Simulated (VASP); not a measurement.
Calculation: PBEsol GGA, VASP's PBE PAW potentials (set 64) (plane waves; VASP).

A VASP calculation is set up with these files.

INCAR:
```
LREAL = F   # projection in real space or not
LASPH = T
PREC = Accurate
GGA = PS
NELM = 100
ISMEAR = 0   # Gaussian
ENCUT = 400
LCHARG = F
EDIFF = 1E-7
SYSTEM = Ga
LWAVE = F
SIGMA = 0.05
ICHARG = 11
LMAXMIX = 4   # l cut-off of mixed one-centre charges
ALGO = Normal   # blocked Davidson
LORBIT = 11
```

### KPOINTS
```
k-points along high-symmetry lines
8
Line-mode
Reciprocal
  0.000000   0.000000   0.000000 ! GAMMA
 -0.500000   0.500000   0.000000 ! Y

 -0.500000   0.500000   0.000000 ! Y
 -0.337048   0.662952   0.000000 ! C_0

  0.337048   0.337048   0.000000 ! SIGMA_0
  0.000000   0.000000   0.000000 ! GAMMA

  0.000000   0.000000   0.000000 ! GAMMA
  0.000000   0.000000   0.500000 ! Z

  0.000000   0.000000   0.500000 ! Z
  0.337048   0.337048   0.500000 ! A_0

 -0.337048   0.662952   0.500000 ! E_0
 -0.500000   0.500000   0.500000 ! T

 -0.500000   0.500000   0.500000 ! T
 -0.500000   0.500000   0.000000 ! Y

  0.000000   0.000000   0.000000 ! GAMMA
 -0.000000   0.500000   0.000000 ! S

 -0.000000   0.500000   0.000000 ! S
 -0.000000   0.500000   0.500000 ! R

 -0.000000   0.500000   0.500000 ! R
  0.000000   0.000000   0.500000 ! Z

  0.000000   0.000000   0.500000 ! Z
 -0.500000   0.500000   0.500000 ! T
```

File POSCAR:
```
Ga
1.0
  2.2014300792  -3.7930763073   0.0000000000
  2.2014300792   3.7930763073   0.0000000000
  0.0000000000   0.0000000000   4.5247719308
Ga
4
Direct
  0.1555209158   0.8444790842   0.9176342126
  0.3444790842   0.6555209158   0.4176342126
  0.6555209158   0.3444790842   0.5823657874
  0.8444790842   0.1555209158   0.0823657874
```

POTCAR, in this order: Ga_d (PBE.64 set). Program: vasp_std. Read from the step before: CHGCAR.

Output

File OSZICAR:
```
       N       E                     dE             d eps       ncg     rms          rms(c)
DAV:   1     0.325760166909E+03    0.32576E+03   -0.22888E+04  5525   0.278E+03
DAV:   2     0.254229971193E+02   -0.30034E+03   -0.29543E+03  5708   0.511E+02
DAV:   3    -0.102926360692E+02   -0.35716E+02   -0.35098E+02  6065   0.141E+02
DAV:   4    -0.113175286425E+02   -0.10249E+01   -0.10130E+01  6308   0.279E+01
DAV:   5    -0.113386976718E+02   -0.21169E-01   -0.21164E-01  6491   0.398E+00
DAV:   6    -0.113399610291E+02   -0.12634E-02   -0.12633E-02  8072   0.872E-01
DAV:   7    -0.113399722074E+02   -0.11178E-04   -0.11178E-04  6602   0.838E-02
DAV:   8    -0.113399725475E+02   -0.34018E-06   -0.34027E-06  8034   0.146E-02
DAV:   9    -0.113399725503E+02   -0.27358E-08   -0.32337E-08  4206   0.150E-03
   1 F= -.11339973E+02 E0= -.11338911E+02  d E =-.212250E-02
```

**OUTCAR**
```
 val. band max:        5.1571727302   @ k =   0.0000   0.0000   0.4286

 cond. band min:       5.2004865532   @ k =  -0.5000   0.5000   0.3571



 k-point     1 :       0.0000    0.0000    0.0000
  band No.  band energies     occupation
      1      -9.9628      2.00000
      2      -9.9453      2.00000
      3      -9.9010      2.00000
      4      -9.8886      2.00000
      5      -9.8846      2.00000
      6      -9.8500      2.00000
      7      -9.7906      2.00000
      8      -9.7266      2.00000
      9      -9.6904      2.00000
     10      -9.6802      2.00000
     11      -9.6687      2.00000
     12      -9.6658      2.00000
     13      -9.6426      2.00000
     14      -9.6137      2.00000
     15      -9.5746      2.00000
     16      -9.5235      2.00000
     17      -9.4707      2.00000
     18      -9.4639      2.00000
     19      -9.4225      2.00000
     20      -9.3542      2.00000
     21      -6.1182      2.00000
     22       0.8452      2.00000
     23       1.2346      2.00000
     24       3.5147      2.00000
     25       3.8034      2.00000
     26       4.3786      2.00000
     27       6.1654      0.00000
     28       6.2080      0.00000
     29       6.3660      0.00000
     30      10.5195      0.00000
     31      10.6284      0.00000

 k-point     2 :      -0.0714    0.0714    0.0000
  band No.  band energies     occupation
      1      -9.9657      2.00000
      2      -9.9432      2.00000
      3      -9.8983      2.00000
      4      -9.8953      2.00000
      5      -9.8831      2.00000
      6      -9.8525      2.00000
      7      -9.7955      2.00000
      8      -9.7300      2.00000
      9      -9.7077      2.00000
     10      -9.6963      2.00000
     11      -9.6478      2.00000
     12      -9.6416      2.00000
     13      -9.6377      2.00000
     14      -9.6137      2.00000
     15      -9.5691      2.00000
     16      -9.5281      2.00000
     17      -9.4709      2.00000
     18      -9.4653      2.00000
...
```

The density is held fixed in this step, so its total energy and stress have no physical meaning.

The crystal is Ga in the alpha structure. It was relaxed first. Alpha-Ga is a metal: the small gap between the printed band edges comes from sampling only a few points along lines, and isn't a band gap of the crystal.
